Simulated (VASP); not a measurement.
# TiSb2: convergence with the speed settings and k-mesh

Aim: find what the speed settings and k-mesh change for TiSb2, and what they cost. The series runs use r2SCAN. The speed settings tried: KPAR = 1, NCORE = 1; KPAR = 1, NCORE = 2; KPAR = 1, NCORE = 8; KPAR = 2, NCORE = 1; KPAR = 2, NCORE = 4; KPAR = 8, NCORE = 1; LREAL = Auto; NSIM = 1; NSIM = 8; ALGO = Fast; ISYM = 0; PREC = Normal; LPLANE = .FALSE.. The k-mesh tried: 2 2 2; 3 3 3; 4 4 4; 5 5 5; 6 6 6; 8 8 8; 9 9 9. The start is a cell from a database of measured crystal structures.

Method: r2SCAN; plane waves and PAW (Ti_sv, Sb), in VASP 6.6.1.

### 1. The starting structure

Symmetry: I4/mcm, No. 140, tetragonal system. Conventional cell: a = 6.660 Å, b = 6.660 Å, c = 5.818 Å, α = 90.00°, β = 90.00°, γ = 90.00°. Nearest to Ti lie 2 Ti at 2.91 Å and 8 Sb at 2.92 Å. Nearest to Sb lie 1 Sb at 2.85 Å and 4 Ti at 2.92 Å. Farther neighbours are not listed.

As a file:

```xyz
6
Lattice="-3.3300 3.3300 2.9090 3.3300 -3.3300 2.9090 3.3300 3.3300 -2.9090" Properties=species:S:1:pos:R:3 pbc="T T T"
Ti    0.0000    0.0000    1.4545
Ti    0.0000    0.0000    4.3635
Sb    1.0094    4.3394    0.0000
Sb    2.3206    1.0094    0.0000
Sb    2.3206   -1.0094    2.9090
Sb    1.0094    2.3206    2.9090
```

### 2. Speed settings: KPAR = 1, NCORE = 1

KPAR splits the ranks over k-points and NCORE shares a band among ranks; these and NSIM or LPLANE change the time, not the physics, while LREAL, PREC, ALGO and ISYM can move both. r2SCAN adds the kinetic-energy density, costs more than a GGA and is run with LASPH.

Input file INCAR:

```
SYSTEM = TiSb2
PREC = Accurate
ENCUT = 400
EDIFF = 1E-06
NELM = 100
ISMEAR = -1
SIGMA = 0.05
LREAL = .FALSE.
ALGO = Normal
METAGGA = R2SCAN
LASPH = .TRUE.
NBANDS = 28
LORBIT = 11
LWAVE = .FALSE.
LCHARG = .FALSE.
KPAR = 1
NCORE = 1
ISIF = 2
```

Input file POSCAR:

```
TiSb2
1.0
   -3.3300000000      3.3300000000      2.9090000000
    3.3300000000     -3.3300000000      2.9090000000
    3.3300000000      3.3300000000     -2.9090000000
Ti Sb
2 4
Direct
    0.2500000000      0.2500000000      0.0000000000
    0.7500000000      0.7500000000      0.0000000000
    0.6515600000      0.1515600000      0.8031200000
    0.1515600000      0.3484400000      0.5000000000
    0.3484400000      0.8484400000      0.1968800000
    0.8484400000      0.6515600000      0.5000000000
```

Input file KPOINTS:

```
Automatic mesh
0
Gamma
5 5 5
0 0 0
```

PAW data sets: Ti_sv and Sb (PBE family, release 64).

Launch:

```sh
> mpirun -np 8 vasp_std
```

What it wrote:

```text
[banner, memory and clock lines left out]
running    8 mpi-ranks, on    1 nodes
 distrk:  each k-point on    8 cores,    1 groups
 distr:  one band on    1 cores,    8 groups

 POSCAR found type information on POSCAR TiSb
 POSCAR found :  2 types and       6 ions
|                                                                             |
|           W    W    AA    RRRRR   N    N  II  N    N   GGGG   !!!           |
|           W    W   A  A   R    R  NN   N  II  NN   N  G    G  !!!           |
|           W    W  A    A  R    R  N N  N  II  N N  N  G       !!!           |
|           W WW W  AAAAAA  RRRRR   N  N N  II  N  N N  G  GGG   !            |
|           WW  WW  A    A  R   R   N   NN  II  N   NN  G    G                |
|           W    W  A    A  R    R  N    N  II  N    N   GGGG   !!!           |
|                                                                             |
|     For optimal performance we recommend to set                             |
|       NCORE = 2 up to number-of-cores-per-socket                            |
|     NCORE specifies how many cores store one orbital (NPAR=cpu/NCORE).      |
|     This setting can greatly improve the performance of VASP for DFT.       |
|     The default, NCORE=1 might be grossly inefficient on modern             |
|     multi-core architectures or massively parallel machines. Do your        |
|     Unfortunately you need to use the default for GW and RPA                |
|     calculations (for HF NCORE is supported but not extensively tested      |
|     yet).                                                                   |
|                                                                             |

|                                                                             |
|               ----> ADVICE to this user running VASP <----                  |
|                                                                             |
|     You enforced a specific xc type in the INCAR file but a different       |
|     [... a line on the potential file left out ...]
|     I HOPE YOU KNOW WHAT YOU ARE DOING!                                     |
|                                                                             |

 LDA part: xc-table for (None), standard interpolation
|                                                                             |
|           W    W    AA    RRRRR   N    N  II  N    N   GGGG   !!!           |
|           W    W   A  A   R    R  NN   N  II  NN   N  G    G  !!!           |
|           W    W  A    A  R    R  N N  N  II  N N  N  G       !!!           |
|           W WW W  AAAAAA  RRRRR   N  N N  II  N  N N  G  GGG   !            |
|           WW  WW  A    A  R   R   N   NN  II  N   NN  G    G                |
|           W    W  A    A  R    R  N    N  II  N    N   GGGG   !!!           |
|                                                                             |
|     The number of bands has been changed from the values supplied in        |
|     The orbitals not found in the WAVECAR file will be initialized with     |
|     random numbers, which is usually adequate. For correlated               |
|     calculations, however, you should redo the groundstate calculation.     |
|     I found NBANDS = 28. Now, NBANDS = 32.                                  |
|                                                                             |

 POSCAR, INCAR and KPOINTS ok, starting setup
 FFT: planning ... GRIDC
 FFT: planning ... GRID_SOFT
 FFT: planning ... GRID
 WAVECAR not read
 entering main loop
       N       E                     dE             d eps       ncg     rms          rms(c)
DAV:   1     0.301936910189E+03    0.30194E+03   -0.17202E+04  1176   0.115E+03
DAV:   2    -0.926613505876E+02   -0.39460E+03   -0.38146E+03  1280   0.358E+02
DAV:   3    -0.136274167396E+03   -0.43613E+02   -0.42607E+02  1920   0.108E+02
DAV:   4    -0.140986726480E+03   -0.47126E+01   -0.46698E+01  1784   0.293E+01
DAV:   5    -0.141295189919E+03   -0.30846E+00   -0.30838E+00  1616   0.629E+00    0.151E+01
DAV:   6    -0.131900056359E+03    0.93951E+01   -0.25791E+01  1648   0.410E+01    0.696E+00
DAV:   7    -0.131253354410E+03    0.64670E+00   -0.64377E+00  1632   0.157E+01    0.463E+00
DAV:   8    -0.131204488271E+03    0.48866E-01   -0.64085E-01  1720   0.492E+00    0.119E+00
DAV:   9    -0.131218387130E+03   -0.13899E-01   -0.91586E-02  1416   0.168E+00    0.512E-01
DAV:  10    -0.131217897831E+03    0.48930E-03   -0.14759E-02  1656   0.880E-01    0.189E-01
DAV:  11    -0.131218687905E+03   -0.79007E-03   -0.20225E-03  1440   0.284E-01    0.521E-02
DAV:  12    -0.131218666551E+03    0.21354E-04   -0.23615E-04  1768   0.788E-02    0.310E-02
DAV:  13    -0.131218672576E+03   -0.60249E-05   -0.40166E-05  1568   0.441E-02    0.120E-02
DAV:  14    -0.131218670290E+03    0.22858E-05   -0.83828E-06  1432   0.149E-02    0.252E-03
DAV:  15    -0.131218671210E+03   -0.91934E-06   -0.91605E-07   872   0.665E-03
   1 F= -.13121867E+03 E0= -.13121462E+03  d E =-.809453E-02
```

The job ended after 18 s (8 MPI ranks of Intel Xeon 6975P-C (Granite Rapids), shared host; peak memory 1.1 GiB; 1.9 min of CPU time).

The logs omit lines about the potential files and the build; timing stands in the text.

From OUTCAR (step 2):

```text
ion  position               nearest neighbor table
   1  0.250  0.250  0.000-   2 2.91   2 2.91   4 2.92   4 2.92   6 2.92   6 2.92   3 2.92   5 2.92
                             3 2.92   5 2.92
   2  0.750  0.750  0.000-   1 2.91   1 2.91   6 2.92   6 2.92   4 2.92   4 2.92   5 2.92   3 2.92
                             5 2.92   3 2.92
   3  0.652  0.152  0.803-   5 2.85   2 2.92   1 2.92   2 2.92   1 2.92   5 3.45   5 3.45   6 3.54
                             4 3.54   4 3.54   6 3.54   6 3.58   4 3.58   4 3.58   6 3.58
   4  0.152  0.348  0.500-   6 2.85   1 2.92   2 2.92   1 2.92   2 2.92   6 3.45   6 3.45   5 3.54
                             3 3.54   3 3.54   5 3.54   3 3.58   5 3.58   3 3.58   5 3.58
   5  0.348  0.848  0.197-   3 2.85   1 2.92   2 2.92   1 2.92   2 2.92   3 3.45   3 3.45   6 3.54
                             4 3.54   6 3.54   4 3.54   6 3.58   4 3.58   6 3.58   4 3.58
   6  0.848  0.652  0.500-   4 2.85   2 2.92   1 2.92   2 2.92   1 2.92   4 3.45   4 3.45   5 3.54
                             3 3.54   3 3.54   5 3.54   3 3.58   5 3.58   5 3.58   3 3.58

  LATTYP: Found a body centered tetragonal cell.
 ALAT       =     6.6600000000
 C/A-ratio  =     0.8735735736

 Subroutine GETGRP returns: Found 16 space group operations
 (whereof  8 operations were pure point group operations)

The static configuration has the point symmetry C_4h.
 The point group associated with its full space group is D_4h.

 Found     18 irreducible k-points:

   k-points           NKPTS =     18   k-points in BZ     NKDIM =     18   number of bands    NBANDS=     32

   dimension x,y,z NGX =    36 NGY =   36 NGZ =   36
   dimension x,y,z NGXF=    72 NGYF=   72 NGZF=   72

   ENCUT  =  400.0 eV  29.40 Ry    5.42 a.u.   9.03  9.03  9.03*2*pi/ulx,y,z

   NELECT =      44.0000    total number of electrons

 k-points in reciprocal lattice and weights: Automatic mesh
   0.00000000  0.00000000  0.00000000       0.008
   0.20000000 -0.00000000  0.00000000       0.064
   0.40000000 -0.00000000  0.00000000       0.064
   0.20000000  0.20000000  0.00000000       0.064
   0.40000000  0.20000000  0.00000000       0.128
  -0.40000000  0.20000000 -0.00000000       0.128
  -0.20000000  0.20000000  0.00000000       0.032
   0.40000000  0.40000000  0.00000000       0.064
  -0.40000000  0.40000000  0.00000000       0.032
[...]
-0.40000000  0.40000000  0.40000000       0.032
  -0.40000000 -0.40000000  0.40000000       0.016

 average (electrostatic) potential at core
       1 -75.9832       2 -75.9832       3 -88.1132       4 -88.1132       5 -88.1132
       6 -88.1132

 E-fermi :   9.7193

 k-point     1 :       0.0000    0.0000    0.0000
  band No.  band energies     occupation
    ...
     18       6.5142      2.00000
     19       6.5142      2.00000
     20       6.9299      2.00000
     21       7.9862      2.00000
     22       8.7180      2.00000
     23      10.1787      0.00020
     24      10.6408      0.00000
     25      11.3707      0.00000
     26      11.3708      0.00000
     27      11.6524      0.00000
    ...

 k-point     2 :       0.2000   -0.0000    0.0000
  band No.  band energies     occupation
    ...
     18       6.8624      2.00000
     19       7.3057      2.00000
     20       7.8264      2.00000
     21       7.8830      2.00000
     22       8.7599      2.00000
     23      10.5892      0.00000
     24      10.6061      0.00000
     25      11.0659      0.00000
     26      11.1147      0.00000
     27      11.7109      0.00000
    ...

 k-point     3 :       0.4000   -0.0000    0.0000
  band No.  band energies     occupation
    ...
     18       7.9048      2.00000
     19       8.1697      2.00000
     20       8.4073      2.00000
     21       8.6637      2.00000
     22       9.1820      1.99996
     23      10.1710      0.00024
     24      10.5219      0.00000
     25      10.7295      0.00000
     26      10.7321      0.00000
     27      11.7242      0.00000
    ...

  Total        0.9202360      0.9202360      0.4099617      0.0000000      0.0000000     -0.0000000
  in kB       11.4266151     11.4266151      5.0905141      0.0000000      0.0000000     -0.0000000
  external PRESSURE =       9.3145814 kB  Pullay stress =       0.0000000 kB

  energy-cutoff  :      400.00
  volume of cell :      129.03
      direct lattice vectors                 reciprocal lattice vectors
    -3.330000000  3.330000000  2.909000000     0.000000000  0.150150150  0.171880371
     3.330000000 -3.330000000  2.909000000     0.150150150  0.000000000  0.171880371
     3.330000000  3.330000000 -2.909000000     0.150150150  0.150150150  0.000000000

 POSITION                                       TOTAL-FORCE (eV/Angst)
 -----------------------------------------------------------------------------------
      0.00000      0.00000      1.45450        -0.000000     -0.000000      0.000000
      0.00000      0.00000      4.36350        -0.000000     -0.000000      0.000000
      1.00939      4.33939      0.00000         0.037216      0.037216     -0.000000
      2.32061      1.00939      0.00000        -0.037216      0.037216     -0.000000
      2.32061     -1.00939      2.90900        -0.037216     -0.037216      0.000000
      1.00939      2.32061      2.90900         0.037216     -0.037216     -0.000000
 -----------------------------------------------------------------------------------
    total drift:                                0.000000     -0.000000     -0.000000

  FREE ENERGIE OF THE ION-ELECTRON SYSTEM (eV)
  ---------------------------------------------------
  free  energy   TOTEN  =      -131.2186712097 eV

  energy  without entropy=     -131.2105766749  energy(sigma->0) =     -131.21462394

 total charge
# of ion       s       p       d       tot
------------------------------------------
    1        2.150   6.104   1.955  10.209
    2        2.150   6.104   1.955  10.209
    3        1.135   1.276   0.048   2.460
    4        1.135   1.276   0.048   2.460
    5        1.135   1.276   0.048   2.460
    6        1.135   1.276   0.048   2.460
--------------------------------------------------
tot          8.840  17.314   4.104  30.258

[... 3 further parts left out ...]
```

The k-mesh is coarse for a metal. The PAW data sets were made with PBE, which is usual practice but a small mismatch for other functionals.

This step gave:

```yaml
scf_cycles: 15
electrons: 44
bands: 32
irreducible_k_points: 18
symmetry_operations: 16
free_energy_toten: -131.2187 eV
energy_at_zero_smearing: -131.2146 eV
fermi_energy: 9.719 eV
pressure: 0.9315 GPa
metallic: yes
```

The series starts at -21.8691 eV an atom and 0.93 GPa, after 15 cycles in 18 s.

### 3. Speed settings: KPAR = 1, NCORE = 2

INCAR: that of step 2 with these lines changed.

```diff
@@ -16,3 +16,3 @@
 KPAR = 1
-NCORE = 1
+NCORE = 2
 ISIF = 2
```

POSCAR is that of step 2.

KPOINTS is that of step 2.

Launch:

```sh
> mpirun -np 8 vasp_std
```

What it wrote:

```text
[banner, memory and clock lines left out]
running    8 mpi-ranks, on    1 nodes
[...]
[... a notice as in an earlier step ...]

 LDA part: xc-table for (None), standard interpolation
 POSCAR, INCAR and KPOINTS ok, starting setup
[...]
entering main loop
       N       E                     dE             d eps       ncg     rms          rms(c)
DAV:   1     0.304880112331E+03    0.30488E+03   -0.17539E+04  1016   0.132E+03
DAV:   2    -0.871473604859E+02   -0.39203E+03   -0.38299E+03  1060   0.401E+02
DAV:   3    -0.135937339347E+03   -0.48790E+02   -0.47790E+02  1712   0.124E+02
DAV:   4    -0.140934335806E+03   -0.49970E+01   -0.49612E+01  1528   0.339E+01
[...]
DAV:  13    -0.131218674407E+03   -0.49010E-05   -0.27040E-05  1408   0.386E-02    0.152E-02
DAV:  14    -0.131218670413E+03    0.39942E-05   -0.16329E-05  1236   0.216E-02    0.306E-03
DAV:  15    -0.131218671404E+03   -0.99110E-06   -0.95343E-07   736   0.753E-03
   1 F= -.13121867E+03 E0= -.13121462E+03  d E =-.809485E-02
```

It took 16 s on 8 MPI ranks; peak memory 0.98 GiB; 1.8 min of CPU time.

OUTCAR, selected parts (step 3):

```text
  Total        0.9199500      0.9199500      0.4091913      0.0000000     -0.0000000     -0.0000000
  in kB       11.4230643     11.4230643      5.0809481      0.0000000     -0.0000000     -0.0000000
  external PRESSURE =       9.3090256 kB  Pullay stress =       0.0000000 kB

 POSITION                                       TOTAL-FORCE (eV/Angst)
 -----------------------------------------------------------------------------------
      0.00000      0.00000      1.45450        -0.000000      0.000000      0.000000
      0.00000      0.00000      4.36350        -0.000000      0.000000      0.000000
      1.00939      4.33939      0.00000         0.037236      0.037236      0.000000
      2.32061      1.00939      0.00000        -0.037236      0.037236      0.000000
      2.32061     -1.00939      2.90900        -0.037236     -0.037236     -0.000000
      1.00939      2.32061      2.90900         0.037236     -0.037236      0.000000
 -----------------------------------------------------------------------------------
    total drift:                                0.000000     -0.000000     -0.000000

  FREE ENERGIE OF THE ION-ELECTRON SYSTEM (eV)
  ---------------------------------------------------
  free  energy   TOTEN  =      -131.2186714042 eV

  energy  without entropy=     -131.2105765548  energy(sigma->0) =     -131.21462398

[... 1 part as in an earlier step ...]

[... 2 further parts left out ...]
[key lines of the parts left out:]
E-fermi :   9.7193
```

Against the first of the series the energy stays within 0.01 meV an atom and the pressure within 0.01 GPa, after 15 cycles in 16 s.

### 4. Speed settings: KPAR = 1, NCORE = 8

INCAR: that of step 3 with these lines changed.

```diff
@@ -16,3 +16,3 @@
 KPAR = 1
-NCORE = 2
+NCORE = 8
 ISIF = 2
```

POSCAR is that of step 3.

KPOINTS is that of step 3.

Launch:

```sh
> mpirun -np 8 vasp_std
```

What it wrote:

```text
[banner, memory and clock lines left out]
running    8 mpi-ranks, on    1 nodes
[...]
[... a notice as in an earlier step ...]

 [... a notice as in an earlier step ...]

 LDA part: xc-table for (None), standard interpolation
 POSCAR, INCAR and KPOINTS ok, starting setup
[...]
entering main loop
       N       E                     dE             d eps       ncg     rms          rms(c)
[... 1 cycle as in an earlier step ...]
DAV:   2    -0.871473604858E+02   -0.39203E+03   -0.38299E+03  1060   0.401E+02
[... 1 cycle as in an earlier step ...]
DAV:   4    -0.140934335807E+03   -0.49970E+01   -0.49612E+01  1528   0.339E+01
[... 3 cycles as in an earlier step ...]
DAV:   8    -0.131204409163E+03    0.39411E-01   -0.93860E-01  1464   0.576E+00    0.109E+00
[... 4 cycles as in an earlier step ...]
DAV:  13    -0.131218674408E+03   -0.49012E-05   -0.27040E-05  1408   0.386E-02    0.152E-02
DAV:  14    -0.131218670413E+03    0.39941E-05   -0.16329E-05  1236   0.216E-02    0.306E-03
DAV:  15    -0.131218671404E+03   -0.99056E-06   -0.95344E-07   736   0.753E-03
   1 F= -.13121867E+03 E0= -.13121462E+03  d E =-.809485E-02
```

It took 24 s on 8 MPI ranks; peak memory 0.93 GiB; 2.5 min of CPU time.

From OUTCAR (step 4):

```text
  Total        0.9199500      0.9199500      0.4091913      0.0000000      0.0000000     -0.0000000
  in kB       11.4230643     11.4230643      5.0809483      0.0000000      0.0000000     -0.0000000
  external PRESSURE =       9.3090257 kB  Pullay stress =       0.0000000 kB

 POSITION                                       TOTAL-FORCE (eV/Angst)
 -----------------------------------------------------------------------------------
      0.00000      0.00000      1.45450         0.000000      0.000000      0.000000
      0.00000      0.00000      4.36350         0.000000      0.000000      0.000000
      1.00939      4.33939      0.00000         0.037236      0.037236     -0.000000
      2.32061      1.00939      0.00000        -0.037236      0.037236      0.000000
      2.32061     -1.00939      2.90900        -0.037236     -0.037236     -0.000000
      1.00939      2.32061      2.90900         0.037236     -0.037236      0.000000
 -----------------------------------------------------------------------------------
    total drift:                                0.000000     -0.000000     -0.000000

  FREE ENERGIE OF THE ION-ELECTRON SYSTEM (eV)
  ---------------------------------------------------
  free  energy   TOTEN  =      -131.2186714040 eV

  energy  without entropy=     -131.2105765546  energy(sigma->0) =     -131.21462398

[... 2 parts as in an earlier step ...]

[... 1 further part left out ...]
[key lines of the parts left out:]
E-fermi :   9.7193
```

Against the first of the series the energy stays within 0.01 meV an atom and the pressure within 0.01 GPa, after 15 cycles in 24 s.

(Continued in part 2 of 4.)

[Lines on the potential files, build, host, timing and source positions are cut from VASP's logs without a mark.]

[Logs are printed without paths, hosts, clocks, repeated set-up lines and the standing remarks that a program may print on its own settings, such as how far it seeks lower states.]

[Hosts, paths, dates, database ids (printed as entryN), source tags and the programs' standing remarks are cut or masked in the printed files.]

[A measured line is paired with the nearest computed mode of its activity, which favours agreement.]

[In band tables of VASP the shares of atoms and orbitals are scaled to a sum of 1 inside the atoms' spheres.]
